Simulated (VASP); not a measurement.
```cif
data_Co2Si2
_chemical_formula_sum 'Co2 Si2'
_space_group_name_H-M_alt 'P 1'
_space_group_IT_number 1
_cell_length_a 4.46867
_cell_length_b 4.46867
_cell_length_c 4.46867
_cell_angle_alpha 136.343
_cell_angle_beta 136.343
_cell_angle_gamma 63.450
loop_
_space_group_symop_operation_xyz
  'x, y, z'
loop_
_atom_site_label
_atom_site_type_symbol
_atom_site_fract_x
_atom_site_fract_y
_atom_site_fract_z
_atom_site_occupancy
Co1 Co 0.70792 0.70792 0.00000 1
Co2 Co 0.45792 0.95792 0.50000 1
Si1 Si 0.20808 0.20808 0.00000 1
Si2 Si 0.95808 0.45808 0.50000 1
```

Calculation: PBEsol GGA, VASP's PBE PAW potentials (set 64) (plane waves; VASP 6.6.1). Settings: 480 eV cut-off, 12×12×12 Γ-centred mesh, first-order Methfessel-Paxton smearing of 0.10 eV, potentials Co Si.

Each relaxation starts from this cell; other phases were not tried.

Problem. The cell is relaxed at 5 GPa. What happens?

Solution. The volume per atom goes from 10.49 to 10.29 Å³ (-1.9 %), and the cell becomes a = b = 3.304 Å, c = 7.543 Å, α = β = γ = 90.00°, space group I4_1/amd within the relaxation's tolerance.

Problem. The cell is relaxed at 10 GPa. What happens?

Solution. The volume per atom goes from 10.49 to 10.11 Å³ (-3.7 %), and the cell becomes a = 3.287 Å, b = 3.287 Å, c = 7.483 Å, α = 90.00°, β = 90.00°, γ = 90.00°, space group I4_1/amd within the relaxation's tolerance.

Failed runs are left out, and for metals the shear rows, which the mesh's noise covers.

The structure was generated: CoSi was put into the NbAs type (I4_1md), which need not be its known phase. Already in the starting cell above, Co and Si have relaxed to half of the tetragonal c axis apart, which adds inversion symmetry (I4_1/amd) but for a tiny remainder. The run is not spin-polarised, so no magnetic state was tried.
